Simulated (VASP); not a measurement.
These are LDA (Ceperley-Alder, Perdew-Zunger), VASP's LDA PAW potentials (set 64) (plane waves; VASP) values and carry that method's errors.

The input files of a VASP run:

**KPOINTS**
```
K-points
0
Gamma
  5 5 6
```

POSCAR:
```
CaNi5
1
    4.8749400000     0.0000000000     0.0000000000
   -2.4374700000     4.2218220000     0.0000000000
    0.0000000000     0.0000000000     3.8950700000
Ca Ni
1 5
Direct
  0.0000000000   0.0000000000   0.0000000000
  0.5000000000   0.0000000000   0.5000000000
  0.5000000000   0.5000000000   0.5000000000
  0.0000000000   0.5000000000   0.5000000000
  0.3333330000   0.6666670000   0.0000000000
  0.6666670000   0.3333330000   0.0000000000
```

### INCAR
```
LASPH = .True.
EDIFF = 1E-6
ISIF = 2   # forces and stress, cell fixed
ENCUT = 300   # plane-wave cut-off (eV)
ISMEAR = -1   # Fermi-Dirac
NELM = 100
LCHARG = .False.
ISPIN = 2
LWAVE = .False.
SYSTEM = CaNi5
PREC = Accurate
LORBIT = 11   # lm-projected
ALGO = Normal
LMAXMIX = 4   # l cut-off of mixed one-centre charges
SIGMA = 0.1
LREAL = .False.   # projection in real space or not
```

POTCAR, in this order: Ca_sv Ni (LDA.64 set). Program: vasp_std. The INCAR's line for the spin-polarised start is left out here.

What VASP printed:

OSZICAR:
```
       N       E                     dE             d eps       ncg     rms          rms(c)
DAV:   1     0.359657067403E+03    0.35966E+03   -0.18951E+04  3280   0.130E+03
DAV:   2    -0.179898466474E+02   -0.37765E+03   -0.35952E+03  3289   0.326E+02
DAV:   3    -0.414779252720E+02   -0.23488E+02   -0.21995E+02  3873   0.103E+02
DAV:   4    -0.423608756925E+02   -0.88295E+00   -0.87883E+00  5166   0.161E+01
DAV:   5    -0.423761318426E+02   -0.15256E-01   -0.15246E-01  4311   0.183E+00    0.293E+01
DAV:   6    -0.501121264934E+02   -0.77360E+01   -0.12711E+02  3820   0.143E+02    0.413E+01
DAV:   7    -0.379415140303E+02    0.12171E+02   -0.49528E+01  3993   0.993E+01    0.162E+01
DAV:   8    -0.365856267259E+02    0.13559E+01   -0.99332E+00  4456   0.635E+01    0.119E+01
DAV:   9    -0.359282676724E+02    0.65736E+00   -0.51696E+00  4276   0.337E+01    0.411E+00
DAV:  10    -0.359135926807E+02    0.14675E-01   -0.13202E+00  4522   0.176E+01    0.271E+00
DAV:  11    -0.358834028376E+02    0.30190E-01   -0.25488E-01  4125   0.760E+00    0.728E-01
DAV:  12    -0.358857395149E+02   -0.23367E-02   -0.26771E-02  3821   0.146E+00    0.422E-01
DAV:  13    -0.358868081917E+02   -0.10687E-02   -0.36837E-03  4613   0.587E-01    0.309E-01
DAV:  14    -0.358871327145E+02   -0.32452E-03   -0.12131E-03  4776   0.435E-01    0.161E-01
DAV:  15    -0.358874761160E+02   -0.34340E-03   -0.60393E-04  4315   0.209E-01    0.156E-01
DAV:  16    -0.358878386324E+02   -0.36252E-03   -0.50874E-04  3836   0.229E-01    0.124E-01
DAV:  17    -0.358883652174E+02   -0.52658E-03   -0.17155E-03  3796   0.428E-01    0.113E-01
DAV:  18    -0.358884927709E+02   -0.12755E-03   -0.55240E-04  3957   0.237E-01    0.713E-02
DAV:  19    -0.358886689899E+02   -0.17622E-03   -0.10303E-03  3785   0.311E-01    0.532E-02
DAV:  20    -0.358887433576E+02   -0.74368E-04   -0.30065E-04  4438   0.141E-01    0.390E-02
DAV:  21    -0.358887909341E+02   -0.47577E-04   -0.38079E-04  3806   0.191E-01    0.313E-02
DAV:  22    -0.358888083998E+02   -0.17466E-04   -0.11533E-04  4637   0.852E-02    0.175E-02
DAV:  23    -0.358888144209E+02   -0.60211E-05   -0.31795E-05  4526   0.500E-02    0.110E-02
DAV:  24    -0.358888160800E+02   -0.16591E-05   -0.18938E-05  3854   0.418E-02    0.655E-03
DAV:  25    -0.358888168797E+02   -0.79975E-06   -0.31316E-06  2700   0.136E-02
   1 F= -.35888817E+02 E0= -.35739592E+02  d E =-.298449E+00  mag=    -0.0004
```

OUTCAR:
```
------------------------ aborting loop because EDIFF is reached ----------------------------------------
  FORCE on cell =-STRESS in cart. coord.  units (eV):
  Direction    XX          YY          ZZ          XY          YZ          ZX
  --------------------------------------------------------------------------------------
  Total       -3.8572012     -3.8572014     -4.6357817      0.0000000      0.0000000     -0.0000000
  in kB      -77.0900660    -77.0900704    -92.6507849      0.0000000      0.0000000     -0.0000000
  external PRESSURE =     -82.2769738 kB  Pullay stress =       0.0000000 kB
  volume of cell :       80.16
      direct lattice vectors                 reciprocal lattice vectors
     4.874940000  0.000000000  0.000000000     0.205130730  0.118432279  0.000000000
    -2.437470000  4.221822000  0.000000000     0.000000000  0.236864558  0.000000000
     0.000000000  0.000000000  3.895070000     0.000000000  0.000000000  0.256734796
 POSITION                                       TOTAL-FORCE (eV/Angst)
 -----------------------------------------------------------------------------------
      0.00000      0.00000      0.00000         0.000000      0.000000      0.000000
      2.43747      0.00000      1.94754         0.000000      0.000000      0.000000
      1.21873      2.11091      1.94754         0.000000      0.000000      0.000000
     -1.21873      2.11091      1.94754         0.000000      0.000000      0.000000
     -0.00000      2.81455      0.00000         0.000000      0.000000      0.000000
      2.43747      1.40727      0.00000        -0.000000      0.000000      0.000000
 -----------------------------------------------------------------------------------
    total drift:                                0.000000      0.000000      0.000000
  FREE ENERGIE OF THE ION-ELECTRON SYSTEM (eV)
  ---------------------------------------------------
  free  energy   TOTEN  =       -35.8888168797 eV

  energy  without entropy=      -35.5903676284  energy(sigma->0) =      -35.73959225

 total charge

# of ion       s       p       d       tot
------------------------------------------
    1        2.058   5.855   0.323   8.236
    2        0.545   0.459   8.331   9.335
    3        0.545   0.459   8.331   9.335
    4        0.545   0.459   8.331   9.335
    5        0.531   0.436   8.366   9.333
    6        0.531   0.436   8.366   9.333
--------------------------------------------------
tot          4.754   8.102  42.049  54.906

 magnetization (x)

# of ion       s       p       d       tot
------------------------------------------
    1       -0.000  -0.000  -0.000  -0.000
    2       -0.000  -0.000   0.000   0.000
    3       -0.000  -0.000   0.000   0.000
    4       -0.000  -0.000   0.000   0.000
    5        0.000  -0.000   0.000   0.000
    6        0.000  -0.000   0.000   0.000
--------------------------------------------------
tot         -0.000  -0.000   0.002   0.002
```
(Selected blocks of OUTCAR.)

At this cut-off the stress carries a Pulay error, which pulls relaxed volumes low. The run has a spin-polarised start.

The structure comes from a computed database's CaNi5 entry (P6/mmm); how it stands against other phases isn't given here. The cell was not relaxed at this level. The run is one of a series of settings (GGA removed, POTCAR Ca_sv Ni (LDA.64 set) against the base run), some of them coarse on purpose.
